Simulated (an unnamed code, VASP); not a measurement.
# Cross-check of W (dimer W chain) between VASP and the unnamed code, part 2 of 2

One calculation is typed for both programs; each brings its own data sets. How far apart do they land? The structure shown is the end of the unnamed-code relaxation below.

VASP 6.6.1 and the unnamed code.

So far: Starting point; the unnamed code: relaxation, PBE; VASP: single point, PBE, pair 1; Differences; VASP: single point, PBE, pair 2.

### Step 7. Side by side

What differs besides the data sets and the points named for the pairs above, as far as they apply: the data sets hold 28 valence electrons in the unnamed code (on its default PAW (the set named soft_2) files) and 12 in VASP. Total energies have different zeros and are not compared.

The two programs side by side:

```csv
quantity,unnamed code,VASP,difference
pressure (GPa),-0.16,-2.14,+1.98
```

Forces (eV/Å; atoms numbered as in POSCAR):

```csv
atom,"unnamed code x, y, z","VASP x, y, z"
W1,"0.000, 0.000, 0.002","0.000, 0.000, 4.983"
W2,"0.000, 0.000, -0.002","0.000, 0.000, -4.983"
```

The forces differ by 2876 meV/Å r.m.s., where the r.m.s. force is 0.001 eV/Å in the unnamed code and 2.877 eV/Å in VASP: the atoms lie near their places of rest in the unnamed code, so a percentage would say little (all taken over all components).

### Step 8. The unnamed code: relaxation, PBEsol

This run makes the geometry at which the two programs are then compared. The cell compared in this pair holds 268.25 Å³, against 271.75 Å³ for the pair before.

The structure compared here is the end of the unnamed-code relaxation.

input.yaml reads:

```yaml
crystal:
  lattice:
    - [7.5, 0.0, 0.0]
    - [0.0, 7.5, 0.0]
    - [0.0, 0.0, 6.156]
  atoms:
    - { symbol: W, position: [0.5, 0.5, 0.0], spin: 2.0 }
    - { symbol: W, position: [0.5, 0.5, 0.45], spin: 2.0 }
magnetization:
  spin_polarized: true
kpoints:
  mp_grid: { grid: [1, 1, 13] }
scf:
  occupations: { method: fermi_dirac, width: 0.05 }
hamiltonian:
  xc: pbesol
relax:
  cell: { fix: [a, b, alpha, beta, gamma] }
  max_steps: 60
```

Command:

```sh
$ dft run input.yaml --threads 4 --pin off --max-ram 8192MiB --backend cpu --events-out ev --progress --plain --runs-dir out
```

Numbers of over 12 decimals in the logs are rounded to 6 here.

Log:

```text
[...]
Crystal: 2 atoms, lattice volume = 346.275 Å³
Basis set: ecut = 420 eV, 6733 PW (Γ), exchange–correlation on 108×108×90 points (8 copies of the dense FFT grid, shifted against one another)
Bands: 20, of which v1, the nominal top of the filled ones, is band 14 counted from 1 (13 counted from 0)
Symmetry: 16 space group operations
[...]
0.000000      -0.226495       0.000000
        0.000000       0.000000       0.014906
  P = ⅓ Tr σ = -0.1460 GPa (-1.460 kbar)
--- Relaxed structure (11 steps of the walk, 10 accepted, 1 SCFs on fresh bases) ---
[...]
cell:  # Å, volume = 268.2469 Å³
    - [7.5, 0.0, 0.0]
    - [0.0, 7.5, 0.0]
    - [0.0, 0.0, 4.768834]
  atoms:
    - { symbol: W, position: [0.5, 0.5, 0.016897] }
    - { symbol: W, position: [0.5, 0.5, 0.433103] }
[key lines of the parts left out:]
SCF converged after 8 iterations
Magnetization: -0.0000 μB (14.0000 up, 14.0000 down)
Free energy (F): -20501.516718 eV
Fermi energy:    -0.935010 eV
```

Run time: 23 s. Hardware: 4 threads of Arm Neoverse V2, shared host.

### Step 9. VASP: single point, PBEsol

The same cell, functional, mesh and smearing now go to VASP, with its own data sets.

INCAR reads:

```
SYSTEM = W
PREC = Accurate
ENCUT = 600
EDIFF = 1E-06
NELM = 200
ISMEAR = -1
SIGMA = 0.05
LREAL = .FALSE.
ALGO = Normal
GGA = PS
NBANDS = 13
ISPIN = 2
MAGMOM = 0 0
LASPH = .TRUE.
LMAXMIX = 4
LORBIT = 11
LWAVE = .FALSE.
LCHARG = .FALSE.
ISIF = 2
GGA_COMPAT = .FALSE.
KPAR = 2
```

POSCAR reads:

```
W
1.0
    7.5000000000      0.0000000000      0.0000000000
    0.0000000000      7.5000000000      0.0000000000
    0.0000000000      0.0000000000      4.7688340022
W
2
Direct
    0.5000000000      0.5000000000      0.0168967911
    0.5000000000      0.5000000000      0.4331032089
```

KPOINTS reads:

```
Automatic mesh
0
Gamma
1 1 13
0 0 0
```

Potentials, in the order of the species: W (PBE family, release 64).

Command:

```sh
$ mpirun -np 2 vasp_std
```

Log:

```text
[banner, memory and clock lines left out]
running    2 mpi-ranks, on    1 nodes
[...]
|                                                                             |
|               ----> ADVICE to this user running VASP <----                  |
|                                                                             |
|     You enforced a specific xc type in the INCAR file but a different       |
|     [... a line on the potential file left out ...]
|     I HOPE YOU KNOW WHAT YOU ARE DOING!                                     |
|                                                                             |

 LDA part: xc-table for (Slater+PW92), standard interpolation
 POSCAR, INCAR and KPOINTS ok, starting setup
[...]
entering main loop
       N       E                     dE             d eps       ncg     rms          rms(c)
DAV:   1     0.530773867247E+02    0.53077E+02   -0.34412E+03   364   0.678E+02
DAV:   2    -0.714835712792E+01   -0.60226E+02   -0.54947E+02   676   0.913E+01
DAV:   3    -0.176308019432E+02   -0.10482E+02   -0.10101E+02   469   0.501E+01
DAV:   4    -0.179090544812E+02   -0.27825E+00   -0.27585E+00   435   0.969E+00
[...]
DAV:  15    -0.168652238945E+02   -0.47894E-05   -0.23174E-06   471   0.102E-02    0.247E-03
DAV:  16    -0.168652251356E+02   -0.12411E-05   -0.30283E-06   369   0.114E-02    0.729E-04
DAV:  17    -0.168652252229E+02   -0.87318E-07   -0.19710E-07   321   0.335E-03
   1 F= -.16865225E+02 E0= -.16865046E+02  d E =-.359070E-03  mag=    -0.0000
```

Parts of OUTCAR (step 9):

```text
  Total       -0.3816972     -0.3816972    -10.5910310      0.0000000      0.0000000      0.0000000
  in kB       -2.2797898     -2.2797898    -63.2578010      0.0000000      0.0000000      0.0000000
  external PRESSURE =     -22.6057935 kB  Pullay stress =       0.0000000 kB

 POSITION                                       TOTAL-FORCE (eV/Angst)
 -----------------------------------------------------------------------------------
      3.75000      3.75000      0.08058         0.000000      0.000000      5.244821
      3.75000      3.75000      2.06540         0.000000     -0.000000     -5.244821
 -----------------------------------------------------------------------------------
    total drift:                                0.000000      0.000000     -0.000000

  FREE ENERGIE OF THE ION-ELECTRON SYSTEM (eV)
  ---------------------------------------------------
  free  energy   TOTEN  =       -16.8652252229 eV

  energy  without entropy=      -16.8648661524  energy(sigma->0) =      -16.86504569

 magnetization (x)
# of ion       s       p       d       tot
------------------------------------------
    1        0.000   0.000   0.000   0.000
    2        0.000   0.000   0.000   0.000
--------------------------------------------------
tot          0.000   0.000   0.000   0.000

[... 1 part as in an earlier step ...]

[... 2 further parts left out ...]
[key lines of the parts left out:]
E-fermi :  -2.7387
```

### Step 10. Differences

What differs besides the data sets and the points named for the pairs above, as far as they apply: the data sets hold 28 valence electrons in the unnamed code (on its default PAW (the set named soft_2) files) and 12 in VASP; the unnamed code makes its cores anew for this functional, VASP keeps those of its PBE data sets. Total energies have different zeros and are not compared.

Compared:

```csv
quantity,unnamed code,VASP,difference
pressure (GPa),-0.15,-2.26,+2.11
```

Forces (eV/Å; atoms numbered as in POSCAR):

```csv
atom,"unnamed code x, y, z","VASP x, y, z"
W1,"0.000, 0.000, -0.008","0.000, 0.000, 5.245"
W2,"0.000, 0.000, 0.008","0.000, 0.000, -5.245"
```

The forces differ by 3033 meV/Å r.m.s., where the r.m.s. force is 0.005 eV/Å in the unnamed code and 3.028 eV/Å in VASP: the atoms lie near their places of rest in the unnamed code, so a percentage would say little (all taken over all components).

### Step 11. What came out

| Property | Result |
| --- | --- |
| r.m.s. force difference (single point, PBE, pair 1) | 100 % of the r.m.s. force |
| difference in pressure (single point, PBE, pair 1) | 2.0 GPa |
| difference in gap on the k mesh (single point, PBE, pair 1) | 0.12 eV |
| r.m.s. force difference (single point, PBE, pair 2) | 100 % of the r.m.s. force |
| difference in pressure (single point, PBE, pair 2) | 2.0 GPa |
| r.m.s. force difference (single point, PBEsol) | 100 % of the r.m.s. force |
| difference in pressure (single point, PBEsol) | 2.1 GPa |

In words: The r.m.s. force difference is 100 % of the r.m.s. force (single point, PBEsol), beyond the 3 % picked in this series as the mark of a large difference. The data sets hold unlike numbers of valence electrons (28 in the unnamed code and 12 in VASP), so part of the differences may come from the potentials. By the marks of this series, far apart in the single point, PBE, pair 1 pair: the r.m.s. force difference, 100 % of the r.m.s. force, the difference in pressure, 2.0 GPa and the difference in gap on the k mesh, 0.12 eV. What causes the difference of the single point, PBE, pair 1 pair stays open here. By the marks of this series, far apart in the single point, PBE, pair 2 pair: the r.m.s. force difference, 100 % of the r.m.s. force and the difference in pressure, 2.0 GPa. What causes the difference of the single point, PBE, pair 2 pair stays open here. By the marks of this series, far apart in the single point, PBEsol pair: the r.m.s. force difference, 100 % of the r.m.s. force and the difference in pressure, 2.1 GPa. 7 further pairs of this series are not shown here. Such differences can come from data sets, numerical settings and the points named under the comparisons, not from the functional's error against experiment.

[Lines on the potential files, build, host, timing and source positions are cut from VASP's logs without a mark.]

[Logs are printed without paths, hosts, clocks, repeated set-up lines and the standing remarks that a program may print on its own settings, such as how far it seeks lower states.]

[Hosts, paths, dates, database ids (printed as entryN), source tags and the programs' standing remarks are cut or masked in the printed files.]

[VASP runs that did not converge can be left out without a line of their own.]
